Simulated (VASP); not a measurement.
Method: vdW-DF-cx, VASP's PBE PAW potentials (set 64) (plane waves; VASP).

Input for VASP

### INCAR
```
! general
SYSTEM  =MnSb
PREC    =Accurate
ENCUT   =520   ! plane-wave cut-off (eV)
LREAL   =.FALSE.
LASPH   =.TRUE.

! electronic loop
EDIFF   =1E-7   ! SCF stop (eV)
NELM    =100   ! most electronic steps
ALGO    =Normal   ! blocked Davidson
LMAXMIX =4   ! l cut-off of mixed one-centre charges

! smearing
ISMEAR  =1
SIGMA   =0.1   ! width (eV)

! functional
GGA     =CX
LUSE_VDW=.TRUE.
AGGAC   =0.0

! spin
ISPIN   =2
MAGMOM  =2.9 2.9 -0.1 -0.1

! ions
IBRION  =2
NSW     =30   ! most ionic steps
ISIF    =4
EDIFFG  =-0.01   ! ionic stop

! output
LWAVE   =.FALSE.
LCHARG  =.FALSE.
LORBIT  =10
```

**POSCAR**
```
MnSb
1.0
  1.9590362993  -3.3931504772   0.0000000000
  1.9590362993   3.3931504772   0.0000000000
  0.0000000000   0.0000000000   5.3560728751
Mn Sb
2 2
Cartesian
  3.9180725986   0.0000000000   2.6780364375
  3.9180725986   0.0000000000   0.0000000000
  1.9590362993   1.1310524212   1.3390182188
  1.9590362993  -1.1310524212   4.0170546563
```

KPOINTS:
```
Automatic mesh
0
Gamma
9 9 6
0 0 0
```

POTCAR, in this order: Mn_pv Sb (PBE.64 set). Program: vasp_std.

What VASP printed:

**OSZICAR**
```
       N       E                     dE             d eps       ncg     rms          rms(c)
DAV:   1     0.337896245647E+03    0.33790E+03   -0.19073E+04  5216   0.148E+03
DAV:   2    -0.714031094882E+00   -0.33861E+03   -0.32812E+03  4915   0.410E+02
DAV:   3    -0.181342101389E+02   -0.17420E+02   -0.16841E+02  5889   0.102E+02
DAV:   4    -0.185211911923E+02   -0.38698E+00   -0.38562E+00  5268   0.147E+01
DAV:   5    -0.185289299922E+02   -0.77388E-02   -0.77377E-02  5602   0.241E+00    0.162E+01
DAV:   6    -0.193804504283E+02   -0.85152E+00   -0.29509E+01  5190   0.557E+01    0.165E+01
DAV:   7    -0.167911054141E+02    0.25893E+01   -0.11913E+01  5015   0.383E+01    0.565E+00
DAV:   8    -0.167842711923E+02    0.68342E-02   -0.60155E-01  4977   0.438E+00    0.227E+00
DAV:   9    -0.167603345696E+02    0.23937E-01   -0.11711E-01  5183   0.331E+00    0.672E-01
DAV:  10    -0.167615603726E+02   -0.12258E-02   -0.62984E-03  5103   0.677E-01    0.460E-01
DAV:  11    -0.167623531703E+02   -0.79280E-03   -0.11199E-03  5563   0.264E-01    0.221E-01
DAV:  12    -0.167624507091E+02   -0.97539E-04   -0.32500E-04  5246   0.112E-01    0.116E-01
DAV:  13    -0.167624596869E+02   -0.89777E-05   -0.18403E-04  5430   0.903E-02    0.423E-02
DAV:  14    -0.167624581372E+02    0.15497E-05   -0.23300E-05  5361   0.369E-02    0.202E-02
DAV:  15    -0.167624583109E+02   -0.17371E-06   -0.19353E-06  5062   0.141E-02    0.101E-02
DAV:  16    -0.167624575413E+02    0.76959E-06   -0.91973E-07  4499   0.815E-03    0.257E-03
DAV:  17    -0.167624574885E+02    0.52795E-07   -0.92546E-08  2444   0.251E-03
   1 F= -.16762457E+02 E0= -.16762546E+02  d E =-.167625E+02  mag=     5.0680
```

**OUTCAR**
```
------------------------ aborting loop because EDIFF is reached ----------------------------------------
  FORCE on cell =-STRESS in cart. coord.  units (eV):
  Direction    XX          YY          ZZ          XY          YZ          ZX
  --------------------------------------------------------------------------------------
  Total        2.2925224      2.2925225      2.3028608      0.0000000      0.0000000      0.0000000
  in kB       51.5824645     51.5824667     51.8150815      0.0000000      0.0000000      0.0000000
  external PRESSURE =      51.6600042 kB  Pullay stress =       0.0000000 kB
  volume of cell :       71.21
      direct lattice vectors                 reciprocal lattice vectors
     1.959036299 -3.393150477  0.000000000     0.255227532 -0.147355681  0.000000000
     1.959036299  3.393150477  0.000000000     0.255227532  0.147355681  0.000000000
     0.000000000  0.000000000  5.356072875     0.000000000  0.000000000  0.186703957
 POSITION                                       TOTAL-FORCE (eV/Angst)
 -----------------------------------------------------------------------------------
      0.00000      0.00000      2.67804         0.000000      0.000000      0.000000
      0.00000      0.00000      0.00000        -0.000000      0.000000      0.000000
      1.95904      1.13105      1.33902        -0.000000     -0.000000     -0.000000
      1.95904     -1.13105      4.01705         0.000000     -0.000000      0.000000
 -----------------------------------------------------------------------------------
    total drift:                                0.000000      0.000000      0.000000
  FREE ENERGIE OF THE ION-ELECTRON SYSTEM (eV)
  ---------------------------------------------------
  free  energy   TOTEN  =       -16.7624574885 eV

  energy  without entropy=      -16.7627234390  energy(sigma->0) =      -16.76254614

 total charge

# of ion       s       p       d       tot
------------------------------------------
    1        0.311   6.287   5.208  11.806
    2        0.311   6.287   5.208  11.806
    3        1.117   1.344   0.074   2.535
    4        1.117   1.344   0.074   2.535
--------------------------------------------------
tot          2.856  15.263  10.564  28.683

 magnetization (x)

# of ion       s       p       d       tot
------------------------------------------
    1        0.024   0.026   2.508   2.558
    2        0.024   0.026   2.508   2.558
    3       -0.010  -0.095   0.006  -0.099
    4       -0.010  -0.095   0.006  -0.099
--------------------------------------------------
tot          0.029  -0.138   5.027   4.918

 reached required accuracy - stopping structural energy minimisation
```
(Selected blocks of OUTCAR.)

The compound is MnSb in the NiAs type structure. This cell is one point of a volume scan, at 0.94 of the reference volume.
